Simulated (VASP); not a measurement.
These are PBE GGA, VASP's PBE PAW potentials (set 64) (plane waves; VASP) values and carry that method's errors.

VASP ran on this input.

**KPOINTS**
```
Automatic
0
gamma
 7 7 7
```

### POSCAR
```
HgS
1
    0.0000000000     2.9835000000     2.9835000000
    2.9835000000     0.0000000000     2.9835000000
    2.9835000000     2.9835000000     0.0000000000
Hg S
1 1
Direct
  0.0000000000   0.0000000000   0.0000000000
  0.2500000000   0.2500000000   0.2500000000
```

**INCAR**
```
NELM = 100
SYSTEM = HgS
GGA = PE   # PBE
LREAL = Auto   # projection in real space or not
ISIF = 2
EDIFF = 1E-6
ISMEAR = 0   # Gaussian
LCHARG = .FALSE.
PREC = Accurate
LWAVE = .FALSE.
LASPH = .TRUE.   # aspherical one-centre terms
SIGMA = 0.05
ALGO = Normal   # blocked Davidson
ENCUT = 400
LMAXMIX = 6   # l cut-off of mixed one-centre charges
```

POTCAR, in this order: Hg S (PBE.64 set). Program: vasp_std.

What VASP printed:

### OUTCAR
```
 ion  position               nearest neighbor table
   1  0.000  0.000  0.000-   2 2.58   2 2.58   2 2.58   2 2.58
   2  0.250  0.250  0.250-   1 2.58   1 2.58   1 2.58   1 2.58
  LATTYP: Found a face centered cubic cell.
 ALAT       =     5.9670000000
 Subroutine PRICEL returns:
 Original cell was already a primitive cell.
 Subroutine GETGRP returns: Found 24 space group operations
The static configuration has the point symmetry T_d .
The dynamic configuration has the point symmetry T_d .
 Subroutine INISYM returns: Found 24 space group operations
 Subroutine IBZKPT returns following result:
 Found     20 irreducible k-points:

 Following reciprocal coordinates:
            Coordinates               Weight
  0.000000  0.000000  0.000000      1.000000
  0.142857  0.000000  0.000000      8.000000
  0.285714  0.000000  0.000000      8.000000
  0.428571  0.000000  0.000000      8.000000
  0.142857  0.142857  0.000000      6.000000
  0.285714  0.142857  0.000000     24.000000
  0.428571  0.142857  0.000000     24.000000
 -0.428571  0.142857  0.000000     24.000000
 -0.285714  0.142857  0.000000     24.000000
 -0.142857  0.142857  0.000000     12.000000
  0.285714  0.285714  0.000000      6.000000
  0.428571  0.285714  0.000000     24.000000
 -0.428571  0.285714  0.000000     24.000000
 -0.285714  0.285714  0.000000     12.000000
  0.428571  0.428571  0.000000      6.000000
 -0.428571  0.428571  0.000000     12.000000
  0.428571  0.285714  0.142857     24.000000
 -0.428571  0.285714  0.142857     48.000000
 -0.428571  0.428571  0.142857     24.000000
 -0.285714  0.428571  0.142857     24.000000
   k-points           NKPTS =     20   k-points in BZ     NKDIM =     20   number of bands    NBANDS=     13
   number of dos      NEDOS =    301   number of ions     NIONS =      2
   total plane-waves  NPLWV =  21952
   dimension x,y,z NGX =    28 NGY =   28 NGZ =   28
...
```

**OSZICAR**
```
       N       E                     dE             d eps       ncg     rms          rms(c)
DAV:   1     0.997768562705E+02    0.99777E+02   -0.75196E+03   520   0.997E+02
DAV:   2    -0.774615133063E+00   -0.10055E+03   -0.96490E+02   595   0.264E+02
DAV:   3    -0.496865996532E+01   -0.41940E+01   -0.41762E+01   615   0.557E+01
DAV:   4    -0.500054083123E+01   -0.31881E-01   -0.31875E-01   600   0.501E+00
DAV:   5    -0.500102007316E+01   -0.47924E-03   -0.47924E-03   615   0.604E-01    0.962E+00
DAV:   6    -0.455972131660E+01    0.44130E+00   -0.94162E-01   770   0.149E+01    0.742E+00
DAV:   7    -0.455406749113E+01    0.56538E-02   -0.17821E-01   535   0.346E+00    0.351E+00
DAV:   8    -0.455226270674E+01    0.18048E-02   -0.19821E-02   575   0.206E+00    0.282E-01
DAV:   9    -0.455187089506E+01    0.39181E-03   -0.31955E-03   595   0.946E-01    0.958E-02
DAV:  10    -0.455189736137E+01   -0.26466E-04   -0.28352E-04   555   0.214E-01    0.728E-02
DAV:  11    -0.455190165541E+01   -0.42940E-05   -0.22646E-05   590   0.388E-02    0.778E-02
DAV:  12    -0.455190223203E+01   -0.57662E-06   -0.33317E-07   345   0.482E-03
   1 F= -.45519022E+01 E0= -.45517898E+01  d E =-.224873E-03
```

OUTCAR:
```
------------------------ aborting loop because EDIFF is reached ----------------------------------------
  FORCE on cell =-STRESS in cart. coord.  units (eV):
  Direction    XX          YY          ZZ          XY          YZ          ZX
  --------------------------------------------------------------------------------------
  Total        0.3335765      0.3335765      0.3335765     -0.0000000     -0.0000000     -0.0000000
  in kB       10.0623142     10.0623142     10.0623142     -0.0000000     -0.0000000     -0.0000000
  external PRESSURE =      10.0623142 kB  Pullay stress =       0.0000000 kB
  volume of cell :       53.11
      direct lattice vectors                 reciprocal lattice vectors
     0.000000000  2.983500000  2.983500000    -0.167588403  0.167588403  0.167588403
     2.983500000  0.000000000  2.983500000     0.167588403 -0.167588403  0.167588403
     2.983500000  2.983500000  0.000000000     0.167588403  0.167588403 -0.167588403
  FREE ENERGIE OF THE ION-ELECTRON SYSTEM (eV)
  ---------------------------------------------------
  free  energy   TOTEN  =        -4.5519022320 eV

  energy  without entropy=       -4.5516773590  energy(sigma->0) =       -4.55178980
```
(Selected blocks of OUTCAR.)

The compound is HgS in the zinc blende structure, metacinnabar; cinnabar is the stable form. The cell was not relaxed at this level. The run is one of a series of settings (LREAL = Auto against the base run), some of them coarse on purpose.
